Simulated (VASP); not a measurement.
BN (space group F-43m): the band gap from VASP (plane waves, PAW) at several levels of theory. Gaps are without spin-orbit coupling. Each level names its cell: its own relaxed one, PBE's, or the starting one. A gap is the smallest over the k-mesh and a band path; hybrids may have named points in place of the path, and GW has the mesh alone. mBJ is a potential without an energy functional, so only the levels count.

```json
[
 {"level": "PBEsol (own cell)", "band gap (eV)": "4.28"},
 {"level": "r2SCAN (own cell)", "band gap (eV)": "4.98"},
 {"level": "mBJ (TB09) (starting cell)", "band gap (eV)": "5.78"},
 {"level": "HSE06 (starting cell)", "band gap (eV)": "5.78"}
]
```

The cell of the PBEsol (own cell) run:

```cif
data_BN
_chemical_formula_sum 'B1 N1'
_space_group_name_H-M_alt 'P 1'
_space_group_IT_number 1
_cell_length_a 2.55095
_cell_length_b 2.55095
_cell_length_c 2.55095
_cell_angle_alpha 60.000
_cell_angle_beta 60.000
_cell_angle_gamma 60.000
loop_
_space_group_symop_operation_xyz
  'x, y, z'
loop_
_atom_site_label
_atom_site_type_symbol
_atom_site_fract_x
_atom_site_fract_y
_atom_site_fract_z
_atom_site_occupancy
B1 B 0.00000 0.00000 0.00000 1
N1 N 0.75000 0.75000 0.75000 1
```

Only levels that ran to the end are used. Left out are those held back, those with too coarse a band path, GW runs whose mesh misses a band edge, hybrids' fits of cells that aren't cubic and levels without matching references; a question may draw on a part of the rest.

The structure comes from a computed database's BN entry (F-43m); how it stands against other phases isn't given here.
